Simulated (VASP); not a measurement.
All values below come from PBE GGA with spin-orbit coupling, VASP's PBE PAW potentials (set 64) (plane waves; VASP).

Input for VASP

**POSCAR**
```
Al2Au
1
    0.0000000000     3.0431670000     3.0431670000
    3.0431670000     0.0000000000     3.0431670000
    3.0431670000     3.0431670000     0.0000000000
Al Au
2 1
Direct
  0.2500000000   0.2500000000   0.2500000000
  0.7500000000   0.7500000000   0.7500000000
  0.0000000000   0.0000000000   0.0000000000
```

INCAR:
```
! general
SYSTEM        = Al2Au
PREC          = Accurate
ENCUT         = 300
LREAL         = F
LASPH         = T

! electronic loop
EDIFF         = 1E-6
NELM          = 100
ALGO          = Normal
LMAXMIX       = 6

! smearing
ISMEAR        = -1
SIGMA         = 0.1

! functional
GGA           = PE
GGA_COMPAT    = F

! spin
MAGMOM        = 9*0.0
LSORBIT       = T
LNONCOLLINEAR = T

! ions
ISIF          = 2

! output
LWAVE         = F
LCHARG        = F
LORBIT        = 11
```

**KPOINTS**
```
kpoints
0
Gamma
9 9 9
```

POTCAR, in this order: Al Au (PBE.64 set). Program: vasp_ncl.

Output

File OSZICAR:
```
       N       E                     dE             d eps       ncg     rms          rms(c)
DAV:   1     0.422278681686E+02    0.42228E+02   -0.52199E+03  1728   0.771E+02
DAV:   2    -0.122117048036E+02   -0.54440E+02   -0.51042E+02  2016   0.168E+02
DAV:   3    -0.136238932218E+02   -0.14122E+01   -0.13998E+01  2184   0.267E+01
DAV:   4    -0.136351395422E+02   -0.11246E-01   -0.11238E-01  2048   0.276E+00
DAV:   5    -0.136353143780E+02   -0.17484E-03   -0.17482E-03  2152   0.343E-01    0.925E+00
DAV:   6    -0.125095073179E+02    0.11258E+01   -0.62421E+00  1928   0.289E+01    0.517E+00
DAV:   7    -0.124357707095E+02    0.73737E-01   -0.34205E-01  1832   0.666E+00    0.267E+00
DAV:   8    -0.124136248893E+02    0.22146E-01   -0.18704E-02  2024   0.998E-01    0.154E+00
DAV:   9    -0.124071908853E+02    0.64340E-02   -0.51715E-03  1888   0.757E-01    0.284E-01
DAV:  10    -0.124072116065E+02   -0.20721E-04   -0.87094E-04  1912   0.339E-01    0.143E-01
DAV:  11    -0.124072818722E+02   -0.70266E-04   -0.15563E-04  1792   0.120E-01    0.284E-02
DAV:  12    -0.124072807989E+02    0.10733E-05   -0.27643E-06  2120   0.169E-02    0.128E-02
DAV:  13    -0.124072820327E+02   -0.12338E-05   -0.12587E-06  1528   0.964E-03    0.550E-03
DAV:  14    -0.124072827553E+02   -0.72257E-06   -0.15148E-06  1696   0.857E-03
   1 F= -.12407283E+02 E0= -.12391182E+02  d E =-.322015E-01  mag=    -0.0000    -0.0000    -0.0000
```

File OUTCAR:
```
------------------------ aborting loop because EDIFF is reached ----------------------------------------
  FORCE on cell =-STRESS in cart. coord.  units (eV):
  Direction    XX          YY          ZZ          XY          YZ          ZX
  --------------------------------------------------------------------------------------
  Total       -0.7796197     -0.7796197     -0.7796197      0.0000000     -0.0000000      0.0000000
  in kB      -22.1608301    -22.1608301    -22.1608301      0.0000000     -0.0000000      0.0000000
  external PRESSURE =     -22.1608301 kB  Pullay stress =       0.0000000 kB
  volume of cell :       56.36
      direct lattice vectors                 reciprocal lattice vectors
     0.000000000  3.043167000  3.043167000    -0.164302518  0.164302518  0.164302518
     3.043167000  0.000000000  3.043167000     0.164302518 -0.164302518  0.164302518
     3.043167000  3.043167000  0.000000000     0.164302518  0.164302518 -0.164302518
 POSITION                                       TOTAL-FORCE (eV/Angst)
 -----------------------------------------------------------------------------------
      1.52158      1.52158      1.52158         0.000000     -0.000000     -0.000000
      4.56475      4.56475      4.56475        -0.000000     -0.000000     -0.000000
      0.00000      0.00000      0.00000         0.000000      0.000000      0.000000
 -----------------------------------------------------------------------------------
    total drift:                               -0.000000      0.000000     -0.000000
  FREE ENERGIE OF THE ION-ELECTRON SYSTEM (eV)
  ---------------------------------------------------
  free  energy   TOTEN  =       -12.4072827553 eV

  energy  without entropy=      -12.3750812847  energy(sigma->0) =      -12.39118202

 total charge

# of ion       s       p       d       tot
------------------------------------------
    1        0.396   0.343   0.000   0.738
    2        0.396   0.343   0.000   0.738
    3        0.740   0.677   8.518   9.935
--------------------------------------------------
tot          1.531   1.362   8.518  11.412

 magnetization (x)

# of ion       s       p       d       tot
------------------------------------------
    1       -0.000  -0.000   0.000  -0.000
    2       -0.000  -0.000   0.000  -0.000
    3        0.000   0.000   0.000   0.000
--------------------------------------------------
tot         -0.000  -0.000   0.000  -0.000

 magnetization (y)

# of ion       s       p       d       tot
------------------------------------------
    1       -0.000   0.000   0.000  -0.000
    2       -0.000   0.000   0.000  -0.000
    3       -0.000   0.000   0.000  -0.000
--------------------------------------------------
tot         -0.000   0.000   0.000  -0.000

 magnetization (z)

# of ion       s       p       d       tot
------------------------------------------
    1       -0.000  -0.000   0.000  -0.000
    2        0.000  -0.000   0.000  -0.000
    3        0.000  -0.000   0.000   0.000
--------------------------------------------------
tot         -0.000  -0.000   0.000  -0.000

 Ion:    1  E_soc:     -0.0003762

 Ion:    2  E_soc:     -0.0003762

 Ion:    3  E_soc:     -0.7477246
```
(Selected blocks of OUTCAR.)

At this cut-off the stress carries a Pulay error, which pulls relaxed volumes low.

The structure comes from a computed database's Al2Au entry; how it stands against other phases isn't given here. The cell was not relaxed at this level. The run is one of a series of settings (GGA_COMPAT = .FALSE., LNONCOLLINEAR = .TRUE., LSORBIT = .TRUE., MAGMOM = 0.0 0.0 0.0 0.0 0.0 0.0 0.0 0.0 0.0, program vasp_ncl against the base run), some of them coarse on purpose.
